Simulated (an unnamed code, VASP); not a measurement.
# LiBeF3: VASP beside the unnamed code

Aim: how closely do two programs agree when they are given the same cell, functional and k mesh? The cell is generated by rule, not measured, and may not be a known phase. The cell is taken from a series of runs on this material, whose earlier steps may have relaxed, scaled, displaced or heated it; both programs get it as it stands.

Method: plane waves, with VASP 6.6.1 beside it; PBE, in the unnamed code.

The structure was built from a prototype and need not be the compound's stable phase.

### Step 1. Set-up

It takes space group R3m (No. 160, trigonal). Conventional cell: a = 5.661 Å, b = 5.661 Å, c = 10.895 Å, α = 90.00°, β = 90.00°, γ = 120.00°. Nearest to Li lie 3 F at 1.80 Å. Nearest to Be lie 3 F at 1.48 Å. F has 1 Be at 1.48 Å and 1 Li at 1.80 Å nearest. Farther neighbours and most contacts between anions are not listed.

### Step 2. The unnamed code: zone-centre phonons, PBE

The unnamed code runs on its PAW soft_1 files.

Second derivatives magnify differences that forces hide, and they need a tight electronic threshold.

Input file input.yaml:

```yaml
crystal:
  lattice:
    - [2.8307319555, 1.6343238565, 3.6317049792]
    - [-2.8307319555, 1.6343238565, 3.6317049792]
    - [0.0, -3.268647713, 3.6317049792]
  atoms:
    - { symbol: Li, position: [0.7607604965, 0.7607604965, 0.7607604965] }
    - { symbol: Be, position: [0.4142788958, 0.4142788958, 0.4142788958] }
    - { symbol: F, position: [0.5663984798, 0.1144671569, 0.5663984798] }
    - { symbol: F, position: [0.1144671569, 0.5663984798, 0.5663984798] }
    - { symbol: F, position: [0.5663984798, 0.5663984798, 0.1144671569] }
kpoints:
  mp_grid: { grid: [6, 6, 6] }
hamiltonian:
  xc: pbe
  pseudopotentials: { kind: paw, paw: { folder: soft_1 } }
scf:
  occupations: { method: fixed }
output:
  eigenvalues: true
phonons:
  method: dfpt
  dielectric: true
  rigid_motions: translations
```

Started as:

```bash
> dft run input.yaml --threads 4 --pin off --max-ram 16384MiB --backend cpu --events-out ev --progress --plain --runs-dir out
```

Numbers of over 12 decimals in the logs are rounded to 6 here.

The log of the run:

```text
Engine: dft, aarch64-unknown-linux-gnu
Pseudopotentials: kind: paw
Pseudopotential: Li, paw, valence charge 3, recommended cutoff 420 eV (normal), soft_1/Li.paw
Pseudopotential: Be, paw, valence charge 2, recommended cutoff 420 eV (normal), soft_1/Be.paw
Pseudopotential: F, paw, valence charge 7, recommended cutoff 420 eV (normal), soft_1/F.paw
Functional definition: PBE
  parameter kappa = 0.804
  parameter beta = 0.066725
  exchange = pbe_x(kappa = kappa, mu = beta*pi^2/3)
  correlation = pbe_c(beta = beta)
Crystal: 5 atoms, lattice volume = 100.809 Å³
Basis set: ecut = 420 eV, 1969 PW (Γ), exchange–correlation on 72×72×72 points (8 copies of the dense FFT grid, shifted against one another)
Bands: 18, of which v1, the nominal top of the filled ones, is band 13 counted from 1 (12 counted from 0)
Symmetry: 6 space group operations
k-points: 112 of 216 (irreducible under 1 space group operation, time reversal used)
Non-local potential: Li, projectors of the file, l = 0: 3, l = 1: 2, l = 2: 1
Non-local potential: Be, projectors of the file, l = 0: 2, l = 1: 2, l = 2: 1
Non-local potential: F, projectors of the file, l = 0: 2, l = 1: 2, l = 2: 1
PAW form: soft (Blöchl's): semilocal exchange-correlation on the pseudo side does not see the compensation charge
PAW one-centre angular grid: Li, 110 points (default); XC on 96 Gauss nodes
PAW one-centre angular grid: Be, 110 points (default); XC on 64 Gauss nodes
PAW one-centre angular grid: F, 110 points (default); XC on 64 Gauss nodes
Initial density: superposition of atomic densities (chi_scale 0.1, normalization cell, long waves kept (reshape's long-wave potential 0.05 eV rms))
Initial wavefunctions: pseudopotential atomic-orbital guess
Functional: x = pbe(κ = 0.804, μ = 0.219515), c = pbe(β = 0.066725)
SCF iter   1: F=—  HF=-2730.217645 eV  |F-HF|=—  |Δ(HF+E_count)|=         —  Δρ=5.88e-2  dr2=3.36e0  ethr=3.10e-3  ⟨swp⟩=4.6  Hψ=9684  notcnv=0  defer=316
preconditioner: auto → none  [insulator: Δε(μ)=7.865 eV  Ē_g=17.999 eV  n_scr=14 (ndim 8)  ℏωp=18.1 eV  f_vac=0.242  ε∞_Penn≈2.0]
SCF iter   2: F=—  HF=-2729.469955 eV  |F-HF|=—  |Δ(HF+E_count)|=   7.48e-1  Δρ=3.45e-2  dr2=5.95e-1  ethr=3.10e-3  ⟨swp⟩=2.9  Hψ=4861  notcnv=0  defer=284
SCF iter   3: F=—  HF=-2729.348087 eV  |F-HF|=—  |Δ(HF+E_count)|=   1.22e-1  Δρ=1.02e-2  dr2=1.06e-1  ethr=2.29e-3  ⟨swp⟩=2.0  Hψ=3166  notcnv=0  defer=306
SCF iter   4: F=—  HF=-2729.341773 eV  |F-HF|=—  |Δ(HF+E_count)|=   6.31e-3  Δρ=4.08e-3  dr2=1.73e-2  ethr=4.08e-4  ⟨swp⟩=2.0  Hψ=2134  notcnv=0  defer=330
SCF iter   5: F=—  HF=-2729.340396 eV  |F-HF|=—  |Δ(HF+E_count)|=   1.38e-3  Δρ=8.45e-4  dr2=6.07e-4  ethr=6.66e-5  ⟨swp⟩=3.4  Hψ=3639  notcnv=0  defer=336
SCF iter   6: F=—  HF=-2729.340496 eV  |F-HF|=—  |Δ(HF+E_count)|=   9.99e-5  Δρ=1.33e-4  dr2=1.61e-5  ethr=2.33e-6  ⟨swp⟩=2.1  Hψ=3346  notcnv=0  defer=336
SCF iter   7: F=—  HF=-2729.340496 eV  |F-HF|=—  |Δ(HF+E_count)|=   5.06e-7  Δρ=9.50e-6  dr2=7.27e-8  ethr=6.19e-8  ⟨swp⟩=2.0  Hψ=2848  notcnv=0  defer=273
SCF iter   8: F=—  HF=-2729.340496 eV  |F-HF|=—  |Δ(HF+E_count)|=   1.05e-7  Δρ=7.09e-7  dr2=3.50e-10  ethr=2.80e-10  ⟨swp⟩=2.0  Hψ=3158  notcnv=0  defer=179
SCF iter   9: F=-2729.340496 eV  HF=-2729.340496 eV  |F-HF|=1.05e-11  |Δ(HF+E_count)|=  3.04e-10  Δρ=1.40e-7  dr2=1.64e-11  ethr=1.00e-12  ⟨swp⟩=12.8  Hψ=12233  notcnv=0
SCF 1 converged in 9 iterations: F = -2729.340496 eV  dr2 = 1.64e-11
  greatest PAW one-centre occupation: 1.000 electrons in one spin orbital (limit 2), on the Li atom at site 0 (counted from 0), in its partial waves of l = 0
NSCF: frozen V_eff on 6 k-points
DFPT response loops at Γ: preconditioner auto → none (the input reference at scf.mixing.eps_inf says where Resta's filter doesn't serve); β = 0.50; Broyden in place of MSR1
SCF converged after 9 iterations
Free energy (F): -2729.340496 eV
Harris-Foulkes:  -2729.340496 eV  (|F-HF|=1.05e-11)
Internal energy: -2729.340496 eV  (E = F + TS)
E sigma→0 (E₀):  -2729.340496 eV
Fermi energy:    -4.532350 eV
--- Per-component energies (eV) ---
  E_band       = -346.134448
  E_kinetic    = 631.493009
  E_local      = -2884.443832  (includes V_loc(G=0)·N_el)
  E_nonlocal   = 246.854778
  E_hartree    = 1113.498682
  E_xc         = -260.000335
  E_vxc        = -327.747381  (∫ρ·V_xc dr)
  E_paw        = -699.235964  (= ΣΔE_a)
  E_vpaw       = -239.290525  (= ΣTr[D̂ρ^β])
  E_aug_tail   = 0.002375  (compensation charges beyond the density's cutoff)
  E_ewald      = -877.509209
  E_smearing   = -0.000000  (= −TS)
  E_closure    = 0.000000  (closes the sum)
  Σ components = -2729.340496   (vs F -2729.340496, Δ=0.00e0)
--- Band table (eV; the first three rows and the last of 112) ---
  k-point 0: bands = [... 9 lower, -5.3612, -5.2307, -5.2307, -4.5510, 1.9924, 5.3307, 8.4566, 8.5906, ... 1 higher]
  k-point 1: bands = [... 9 lower, -5.3620, -5.2681, -5.2425, -4.5995, 2.2480, 5.3427, 7.1943, 8.6147, ... 1 higher]
  k-point 2: bands = [... 9 lower, -5.3615, -5.3242, -5.2733, -4.6956, 2.9575, 5.0731, 6.0909, 8.7169, ... 1 higher]
  k-point 111: bands = [... 9 lower, -5.3274, -5.1745, -5.1745, -4.5324, 4.5373, 5.7521, 6.6311, 8.0252, ... 1 higher]
--- Phonons (Γ-DFPT): 6 representative perturbations + reference, on 112 of 216 k-points (Σ response iterations 21) ---
  k mesh reduced under 1 symmetry operation, with k and −k counted as one. Each operation leaves every solved perturbation unchanged. A smaller set is not considered because the run solves the response to a homogeneous field
  ASR residual: 2.687e-4 → 0.000e0 eV/Å²; symmetrization residual: 2.847e-4 eV/Å²
  ASR residual per site (eV/Å²): 1.77e-4 1.93e-4 2.47e-4 2.47e-4 2.69e-4
  Γ frequencies (cm⁻¹): 0.00 0.00 0.00 14.34 57.55 57.55 175.62 284.69 284.69 436.51 558.67 558.67 652.45 1027.60 1027.60
  ε∞ (high-frequency dielectric tensor):
        1.480841     0.000000    -0.000000
        0.000000     1.480841    -0.000000
        0.000000     0.000000     1.424560
  ε⁰ (static dielectric tensor: ions relaxed, cell fixed):
        2.401818     0.000000    -0.000000
        0.000000     2.401818     0.000000
       -0.000000     0.000000     3.754531
  ε⁰ − ε∞ (ionic part):
        0.920976     0.000000    -0.000000
        0.000000     0.920976     0.000000
       -0.000000     0.000000     2.329971
  softest optical mode at Γ: 14.34 cm⁻¹; the repairs (sum rule, projections) moved no ω² at Γ by more than (13.23 cm⁻¹)²
  Born effective charges Z* (e; rows j = field, columns β = displacement):
    site 0:
         1.09826   -0.00000   -0.00000
        -0.00000    1.09826    0.00000
         0.00000   -0.00000    0.80005
    site 1:
         1.82146   -0.00000   -0.00000
        -0.00000    1.82146   -0.00000
         0.00000    0.00000    1.03001
    site 2:
        -1.14283    0.29374   -0.00424
         0.29374   -0.80365    0.00245
         0.00210   -0.00121   -0.61002
    site 3:
        -1.14283   -0.29374    0.00424
        -0.29374   -0.80365    0.00245
        -0.00210   -0.00121   -0.61002
    site 4:
        -0.63405   -0.00000   -0.00000
         0.00000   -1.31242   -0.00490
         0.00000    0.00243   -0.61002
  Z* charge neutrality: 8.889e-6 e pre-enforcement
  k-mesh period / interband length: 29.3 Å / 0.63 Å = 46.74 at k = (0.0000, 0.0000, 0.0000), direct gap 6.543 eV — 14 or more, which is no proof of convergence
  optical modes at Γ without the LO–TO term, one row a degenerate level:
      ω (cm⁻¹)  modes    IR ((D/Å)²/amu)
[...]
optical modes at Γ + LO–TO along q̂ = [1.0000, 0.0000, 0.0000]:
      ω (cm⁻¹)  modes    IR ((D/Å)²/amu)
[...]
optical modes at Γ + LO–TO along q̂ = [0.0000, 1.0000, 0.0000]:
      ω (cm⁻¹)  modes    IR ((D/Å)²/amu)
[...]
optical modes at Γ + LO–TO along q̂ = [0.0000, 0.0000, 1.0000]:
      ω (cm⁻¹)  modes    IR ((D/Å)²/amu)
         14.34      1             0.0000
         57.55      2             0.0239
        248.04      1             1.4012
        284.69      2             2.9234
        501.50      1             4.7554
        558.67      2             6.8886
        652.78      1             0.0429
       1027.60      2            22.9094
```

The job ended after 58 s (4 threads of Arm Neoverse V1, shared host; peak memory 0.97 GiB).

The column dr2 measures how far the density is from self-consistency, as an energy; F and HF (Harris–Foulkes) agree once it is small.

(Continued in part 2 of 3.)

[Lines on the potential files, build, host, timing and source positions are cut from VASP's logs without a mark.]

[Logs are printed without paths, hosts, clocks, repeated set-up lines and the standing remarks that a program may print on its own settings, such as how far it seeks lower states.]

[Hosts, paths, dates, database ids (printed as entryN), source tags and the programs' standing remarks are cut or masked in the printed files.]

[VASP runs that did not converge can be left out without a line of their own.]
